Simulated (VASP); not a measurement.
Calculation: PBEsol GGA, VASP's PBE PAW potentials (set 64) (plane waves; VASP).

Input for VASP

### INCAR
```
! general
SYSTEM =Mn
PREC   =Accurate
ENCUT  =400
LREAL  =.FALSE.
LASPH  =.TRUE.
ICHARG =11

! electronic loop
EDIFF  =1E-7   ! SCF stop (eV)
NELM   =100
ALGO   =Normal
LMAXMIX=4

! smearing
ISMEAR =0   ! Gaussian
SIGMA  =0.05   ! width (eV)

! functional
GGA    =PS   ! PBEsol

! output
LWAVE  =.FALSE.
LCHARG =.FALSE.
LORBIT =11   ! lm-projected
```

File POSCAR:
```
Mn
2.7434540
 -0.4999999311   0.4999999311   0.4999999311
  0.4999999311  -0.4999999311   0.4999999311
  0.4999999311   0.4999999311  -0.4999999311
Mn
1
Direct
  0.0000000000   0.0000000000   0.0000000000
```

**KPOINTS**
```
k-points along high-symmetry lines
15
Line-mode
Reciprocal
  0.000000   0.000000   0.000000 ! GAMMA
  0.500000  -0.500000   0.500000 ! H

  0.500000  -0.500000   0.500000 ! H
  0.000000   0.000000   0.500000 ! N

  0.000000   0.000000   0.500000 ! N
  0.000000   0.000000   0.000000 ! GAMMA

  0.000000   0.000000   0.000000 ! GAMMA
  0.250000   0.250000   0.250000 ! P

  0.250000   0.250000   0.250000 ! P
  0.500000  -0.500000   0.500000 ! H

  0.250000   0.250000   0.250000 ! P
  0.000000   0.000000   0.500000 ! N
```

POTCAR, in this order: Mn_pv (PBE.64 set). Program: vasp_std. Read from the step before: CHGCAR.

What VASP printed:

### OUTCAR
```
 ion  position               nearest neighbor table
   1  0.000  0.000  0.000-
  LATTYP: Found a body centered cubic cell.
 ALAT       =     2.7434536220
 Subroutine PRICEL returns:
 Original cell was already a primitive cell.
 Subroutine GETGRP returns: Found 48 space group operations
The static configuration has the point symmetry O_h .
The dynamic configuration has the point symmetry O_h .
 Subroutine INISYM returns: Found 48 space group operations
   k-points           NKPTS =     90   k-points in BZ     NKDIM =     90   number of bands    NBANDS=     10
   number of dos      NEDOS =    301   number of ions     NIONS =      1
   total plane-waves  NPLWV =   4096
   dimension x,y,z NGX =    16 NGY =   16 NGZ =   16
   dimension x,y,z NGXF=    32 NGYF=   32 NGZF=   32
   ions per type =               1
   PREC   = accura    normal or accurate (medium, high low for compatibility)
   ISTART =      0    job   : 0-new  1-cont  2-samecut
   ICHARG =     11    charge: 1-file 2-atom 10-const
   ISPIN  =      1    spin polarized calculation?
   LNONCOLLINEAR =      F non collinear calculations
   LSORBIT =      F    spin-orbit coupling
   INIWAV =      1    electr: 0-lowe 1-rand  2-diag
   ENCUT  =  400.0 eV  29.40 Ry    5.42 a.u.   3.87  3.87  3.87*2*pi/ulx,y,z
   NELM   =    100;   NELMIN=  2; NELMDL= -5     # of ELM steps
   EDIFF  = 0.1E-06   stopping-criterion for ELM
   LREAL  =      F    real-space projection
   NLSPLINE    = F    spline interpolate recip. space projectors
   LMAXMIX     =    4 max onsite mixed and CHGCAR
   VOSKOWN=      0    Vosko Wilk Nusair interpolation
   EDIFFG = 0.1E-05   stopping-criterion for IOM
   NSW    =      0    number of steps for IOM
   NBLOCK =      1;   KBLOCK =      1    inner block; outer block
   IBRION =     -1    ionic relax: 0-MD 1-quasi-New 2-CG
   NFREE  =      0    steps in history (QN), initial steepest desc. (CG)
   ISIF   =      2    stress and relaxation
   ISYM   =      2    0-nonsym 1-usesym 2-fastsym
   TEIN   =    0.0    initial temperature
   TEBEG  =    0.0;   TEEND  =   0.0 temperature during run
   SMASS  =  -3.00    Nose mass-parameter (am)
...
```

### OSZICAR
```
       N       E                     dE             d eps       ncg     rms          rms(c)
DAV:   1     0.584314191998E+02    0.58431E+02   -0.73601E+03  1840   0.145E+03
DAV:   2    -0.920306176996E+01   -0.67634E+02   -0.65522E+02  1812   0.304E+02
DAV:   3    -0.100621774444E+02   -0.85912E+00   -0.84654E+00  1902   0.426E+01
DAV:   4    -0.100684635655E+02   -0.62861E-02   -0.62857E-02  1922   0.350E+00
DAV:   5    -0.100685724750E+02   -0.10891E-03   -0.10891E-03  1908   0.453E-01
DAV:   6    -0.100685749190E+02   -0.24440E-05   -0.24429E-05  1940   0.654E-02
DAV:   7    -0.100685749801E+02   -0.61088E-07   -0.61808E-07  1824   0.102E-02
   1 F= -.10068575E+02 E0= -.10065267E+02  d E =-.661645E-02
```

File OUTCAR:
```
 val. band max:       11.5504217745   @ k =   0.0000   0.0000   0.4643

 cond. band min:      11.5656759399   @ k =   0.0357  -0.0357   0.5000



 k-point     1 :       0.0000    0.0000    0.0000
  band No.  band energies     occupation
      1     -36.5769      2.00000
      2     -36.5769      2.00000
      3     -36.5769      2.00000
      4       2.3986      2.00000
      5       9.5867      2.00000
      6       9.5867      2.00000
      7       9.5867      2.00000
      8      11.6002      0.32165
      9      11.6002      0.32160
     10      35.3247      0.00000

 k-point     2 :       0.0357   -0.0357    0.0357
  band No.  band energies     occupation
      1     -36.5920      2.00000
      2     -36.5836      2.00000
      3     -36.5836      2.00000
      4       2.5175      2.00000
      5       9.5826      2.00000
      6       9.5826      2.00000
      7       9.6253      2.00000
      8      11.5241      1.75491
      9      11.6299      0.06695
     10      34.9028      0.00000

 k-point     3 :       0.0714   -0.0714    0.0714
  band No.  band energies     occupation
      1     -36.6374      2.00000
      2     -36.6039      2.00000
      3     -36.6039      2.00000
      4       2.8674      2.00000
      5       9.5747      2.00000
      6       9.5747      2.00000
      7       9.7401      2.00000
      8      11.2998      2.00000
      9      11.7154      0.00002
     10      33.9548      0.00000

 k-point     4 :       0.1071   -0.1071    0.1071
  band No.  band energies     occupation
      1     -36.7064      2.00000
      2     -36.6380      2.00000
      3     -36.6380      2.00000
      4       3.4263      2.00000
      5       9.5783      2.00000
      6       9.5783      2.00000
      7       9.9256      2.00000
      8      10.9408      2.00000
      9      11.8490      0.00000
     10      32.9111      0.00000

 k-point     5 :       0.1429   -0.1429    0.1429
  band No.  band energies     occupation
...
```

The density is held fixed in this step, so its total energy and stress have no physical meaning.

The structure was generated: Mn was put into the bcc type (Im-3m), which need not be its known phase. It was relaxed first, which changed the volume by -10 %. The run is not spin-polarised, so no magnetic state was tried.
